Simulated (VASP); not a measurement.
Method: PBE GGA, VASP's PBE PAW potentials (set 64) (plane waves; VASP).

Input for VASP

INCAR:
```
SYSTEM = CsBr
PREC = Accurate
ENCUT = 400
EDIFF = 1E-6
NELM = 100
ALGO = Normal
LREAL = .FALSE.
LASPH = .TRUE.
ISMEAR = 0
SIGMA = 0.05
GGA = PE
LMAXMIX = 4
LWAVE = .FALSE.
LCHARG = .FALSE.
ISIF = 2
IBRION = 2
NSW = 40
EDIFFG = -0.01
```

File KPOINTS:
```
Regular mesh
0
Gamma
5 5 5
0 0 0
```

**POSCAR**
```
CsBr
1
    4.3758000000     0.0000000000     0.0000000000
    0.0000000000     4.3758000000     0.0000000000
    0.0000000000     0.0000000000     4.3758000000
Cs Br
1 1
Direct
  0.0274235568   0.0114264820   0.0000000000
  0.5000000000   0.5000000000   0.5000000000
```

POTCAR, in this order: Cs_sv Br (PBE.64 set). Program: vasp_std.

The resulting files:

### OUTCAR
```
 ion  position               nearest neighbor table
   1  0.027  0.011  0.000-
   2  0.500  0.500  0.500-
  LATTYP: Found a simple cubic cell.
 ALAT       =     4.3758000000
 Subroutine PRICEL returns:
 Original cell was already a primitive cell.
 Subroutine GETGRP returns: Found  2 space group operations
The static configuration has the point symmetry C_1h.
The dynamic configuration has the point symmetry C_1h.
 Subroutine INISYM returns: Found  2 space group operations
 Subroutine IBZKPT returns following result:
 Found     39 irreducible k-points:

 Following reciprocal coordinates:
            Coordinates               Weight
  0.000000  0.000000  0.000000      1.000000
  0.200000  0.000000  0.000000      2.000000
  0.000000  0.200000  0.000000      2.000000
  0.000000  0.000000  0.200000      2.000000
  0.400000  0.000000  0.000000      2.000000
  0.000000  0.400000  0.000000      2.000000
  0.000000  0.000000  0.400000      2.000000
  0.200000  0.200000  0.000000      2.000000
  0.000000  0.200000  0.200000      4.000000
  0.200000  0.000000  0.200000      4.000000
 -0.200000  0.200000  0.000000      2.000000
  0.400000  0.200000  0.000000      2.000000
  0.000000  0.400000  0.200000      4.000000
  0.200000  0.000000  0.400000      4.000000
 -0.200000  0.400000  0.000000      2.000000
 -0.400000  0.000000  0.200000      4.000000
  0.000000  0.200000  0.400000      4.000000
  0.400000 -0.200000  0.000000      2.000000
  0.200000  0.400000  0.000000      2.000000
  0.400000  0.400000  0.000000      2.000000
  0.000000  0.400000  0.400000      4.000000
  0.400000  0.000000  0.400000      4.000000
 -0.400000  0.400000  0.000000      2.000000
  0.200000  0.200000  0.200000      4.000000
...
```

OSZICAR:
```
       N       E                     dE             d eps       ncg     rms          rms(c)
DAV:   1     0.843646876910E+02    0.84365E+02   -0.56276E+03   936   0.911E+02
DAV:   2    -0.235952479226E+00   -0.84601E+02   -0.79290E+02  1468   0.166E+02
DAV:   3    -0.624191058697E+01   -0.60060E+01   -0.59888E+01  1164   0.509E+01
DAV:   4    -0.629847754585E+01   -0.56567E-01   -0.56541E-01  1116   0.595E+00
DAV:   5    -0.629901250067E+01   -0.53495E-03   -0.53487E-03  1176   0.552E-01    0.181E+00
DAV:   6    -0.605499592159E+01    0.24402E+00   -0.36737E-01  1040   0.305E+00    0.111E+00
DAV:   7    -0.601466208326E+01    0.40334E-01   -0.18137E-01  1184   0.218E+00    0.602E-01
DAV:   8    -0.601761816054E+01   -0.29561E-02   -0.12578E-02  1104   0.799E-01    0.980E-02
DAV:   9    -0.601804055341E+01   -0.42239E-03   -0.23574E-03  1156   0.292E-01    0.802E-02
DAV:  10    -0.601810406898E+01   -0.63516E-04   -0.16940E-04  1112   0.105E-01    0.106E-02
DAV:  11    -0.601810985054E+01   -0.57816E-05   -0.30286E-05  1164   0.336E-02    0.453E-03
DAV:  12    -0.601810994893E+01   -0.98386E-07   -0.61029E-06  1156   0.154E-02
   1 F= -.60181099E+01 E0= -.60181099E+01  d E =-.601811E+01
       N       E                     dE             d eps       ncg     rms          rms(c)
DAV:   1    -0.601860992316E+01   -0.50007E-03   -0.46296E-02   940   0.142E+00    0.512E-02
DAV:   2    -0.601872587823E+01   -0.11596E-03   -0.12482E-03  1112   0.247E-01    0.183E-02
DAV:   3    -0.601872232175E+01    0.35565E-05   -0.68596E-06  1144   0.233E-02    0.132E-02
DAV:   4    -0.601872027258E+01    0.20492E-05   -0.10570E-05  1112   0.230E-02    0.473E-03
DAV:   5    -0.601872043129E+01   -0.15871E-06   -0.15445E-06  1000   0.856E-03
   2 F= -.60187204E+01 E0= -.60187204E+01  d E =-.610482E-03
       N       E                     dE             d eps       ncg     rms          rms(c)
DAV:   1    -0.601932127252E+01   -0.60100E-03   -0.41628E-01   940   0.427E+00    0.154E-01
DAV:   2    -0.602036459862E+01   -0.10433E-02   -0.11247E-02  1080   0.739E-01    0.543E-02
DAV:   3    -0.602033313961E+01    0.31459E-04   -0.61781E-05  1148   0.698E-02    0.394E-02
DAV:   4    -0.602031516203E+01    0.17978E-04   -0.93784E-05  1112   0.686E-02    0.141E-02
DAV:   5    -0.602031655057E+01   -0.13885E-05   -0.13686E-05  1096   0.255E-02    0.376E-03
DAV:   6    -0.602031684421E+01   -0.29364E-06   -0.88259E-07   684   0.748E-03
   3 F= -.60203168E+01 E0= -.60203168E+01  d E =-.220690E-02
       N       E                     dE             d eps       ncg     rms          rms(c)
DAV:   1    -0.601847139451E+01    0.18452E-02   -0.16657E+00   940   0.854E+00    0.308E-01
DAV:   2    -0.602266773330E+01   -0.41963E-02   -0.45209E-02  1088   0.148E+00    0.109E-01
DAV:   3    -0.602254034905E+01    0.12738E-03   -0.24816E-04  1140   0.140E-01    0.791E-02
DAV:   4    -0.602246741555E+01    0.72933E-04   -0.38058E-04  1120   0.138E-01    0.282E-02
DAV:   5    -0.602247294823E+01   -0.55327E-05   -0.55269E-05  1092   0.514E-02    0.772E-03
DAV:   6    -0.602247414809E+01   -0.11999E-05   -0.38368E-06  1124   0.149E-02    0.349E-03
DAV:   7    -0.602247381368E+01    0.33442E-06   -0.10323E-06   672   0.906E-03
   4 F= -.60224738E+01 E0= -.60224738E+01  d E =-.436386E-02
       N       E                     dE             d eps       ncg     rms          rms(c)
DAV:   1    -0.600655563507E+01    0.15919E-01   -0.66484E+00   940   0.170E+01    0.624E-01
DAV:   2    -0.602356953983E+01   -0.17014E-01   -0.18338E-01  1112   0.298E+00    0.223E-01
DAV:   3    -0.602304872194E+01    0.52082E-03   -0.10079E-03  1128   0.284E-01    0.161E-01
DAV:   4    -0.602274902794E+01    0.29969E-03   -0.15676E-03  1124   0.279E-01    0.558E-02
DAV:   5    -0.602277072089E+01   -0.21693E-04   -0.21989E-04  1076   0.105E-01    0.166E-02
DAV:   6    -0.602277534959E+01   -0.46287E-05   -0.15177E-05  1160   0.297E-02    0.688E-03
DAV:   7    -0.602277420797E+01    0.11416E-05   -0.39129E-06  1060   0.170E-02    0.299E-03
DAV:   8    -0.602277427629E+01   -0.68313E-07   -0.10328E-06   676   0.699E-03
   5 F= -.60227743E+01 E0= -.60227743E+01  d E =-.466433E-02
       N       E                     dE             d eps       ncg     rms          rms(c)
DAV:   1    -0.602000154611E+01    0.27727E-02   -0.13737E+00   940   0.775E+00    0.280E-01
DAV:   2    -0.602346087770E+01   -0.34593E-02   -0.37253E-02  1112   0.134E+00    0.996E-02
DAV:   3    -0.602335562317E+01    0.10525E-03   -0.20417E-04  1132   0.127E-01    0.721E-02
DAV:   4    -0.602329515962E+01    0.60464E-04   -0.31488E-04  1128   0.125E-01    0.257E-02
DAV:   5    -0.602329968738E+01   -0.45278E-05   -0.45574E-05  1064   0.467E-02    0.710E-03
DAV:   6    -0.602330067965E+01   -0.99227E-06   -0.31384E-06  1112   0.135E-02
   6 F= -.60233007E+01 E0= -.60233007E+01  d E =-.519073E-02
```

OUTCAR:
```
------------------------ aborting loop because EDIFF is reached ----------------------------------------
  FORCE on cell =-STRESS in cart. coord.  units (eV):
  Direction    XX          YY          ZZ          XY          YZ          ZX
  --------------------------------------------------------------------------------------
  Total        0.0666509      0.0668052      0.0667044      0.0000506      0.0000000      0.0000000
  in kB        1.2745119      1.2774635      1.2755351      0.0009685      0.0000000      0.0000000
  external PRESSURE =       1.2758369 kB  Pullay stress =       0.0000000 kB
  volume of cell :       83.79
      direct lattice vectors                 reciprocal lattice vectors
     4.375800000  0.000000000  0.000000000     0.228529640  0.000000000  0.000000000
     0.000000000  4.375800000  0.000000000     0.000000000  0.228529640  0.000000000
     0.000000000  0.000000000  4.375800000     0.000000000  0.000000000  0.228529640
 POSITION                                       TOTAL-FORCE (eV/Angst)
 -----------------------------------------------------------------------------------
      0.06076      0.02443      0.00000        -0.001051      0.000759      0.000000
      2.24714      2.21347      2.18790         0.001051     -0.000759      0.000000
 -----------------------------------------------------------------------------------
    total drift:                                0.000302     -0.000153     -0.000000
  FREE ENERGIE OF THE ION-ELECTRON SYSTEM (eV)
  ---------------------------------------------------
  free  energy   TOTEN  =        -6.0233006797 eV

  energy  without entropy=       -6.0233006797  energy(sigma->0) =       -6.02330068

 reached required accuracy - stopping structural energy minimisation
```
(Selected blocks of OUTCAR.)

File CONTCAR:
```
CsBr
   1.00000000000000
     4.3757999999999999    0.0000000000000000    0.0000000000000000
     0.0000000000000000    4.3757999999999999    0.0000000000000000
     0.0000000000000000    0.0000000000000000    4.3757999999999999
  Cs              Br
     1     1
Direct
     0.0138859549178154    0.0055819360330515    0.0000000000000000
     0.5135376018821868    0.5058445459669458    0.5000000000000000
```

OUTCAR:
```
 val. band max:       -0.6067610499   @ k =   0.0000   0.0000   0.0000

 cond. band min:       3.6910827217   @ k =   0.0000   0.0000   0.0000


 Fermi energy:        -0.3545269055

 k-point     1 :       0.0000    0.0000    0.0000
  band No.  band energies     occupation
      1     -20.4653      2.00000
      2     -12.8890      2.00000
      3      -7.0840      2.00000
      4      -7.0840      2.00000
      5      -7.0840      2.00000
      6      -0.6068      2.00000
      7      -0.6068      2.00000
      8      -0.6068      2.00000
      9       3.6911      0.00000
     10       4.3743      0.00000
     11       4.3743      0.00000
     12       8.3278      0.00000

 k-point     2 :       0.2000    0.0000    0.0000
  band No.  band energies     occupation
      1     -20.4513      2.00000
      2     -12.8902      2.00000
      3      -7.2102      2.00000
      4      -7.0556      2.00000
      5      -7.0556      2.00000
      6      -1.0971      2.00000
      7      -0.6618      2.00000
      8      -0.6618      2.00000
      9       4.5322      0.00000
     10       4.6121      0.00000
     11       5.1449      0.00000
     12       8.1425      0.00000

 k-point     3 :       0.0000    0.2000    0.0000
  band No.  band energies     occupation
      1     -20.4513      2.00000
      2     -12.8902      2.00000
      3      -7.2102      2.00000
      4      -7.0556      2.00000
      5      -7.0556      2.00000
      6      -1.0971      2.00000
      7      -0.6618      2.00000
      8      -0.6618      2.00000
      9       4.5322      0.00000
     10       4.6121      0.00000
     11       5.1449      0.00000
     12       8.1425      0.00000

 k-point     4 :       0.0000    0.0000    0.2000
  band No.  band energies     occupation
      1     -20.4513      2.00000
      2     -12.8902      2.00000
      3      -7.2102      2.00000
      4      -7.0556      2.00000
      5      -7.0556      2.00000
      6      -1.0971      2.00000
...
```

Unless said otherwise, spin-orbit coupling is left out, though it shifts the bands of the heavy elements here.

The compound is CsBr in the CsCl type structure. In the starting cell atoms are displaced from their ideal sites. This run relaxes the ions in a fixed cell. Symmetry was kept, so distortions that lower it aren't found.
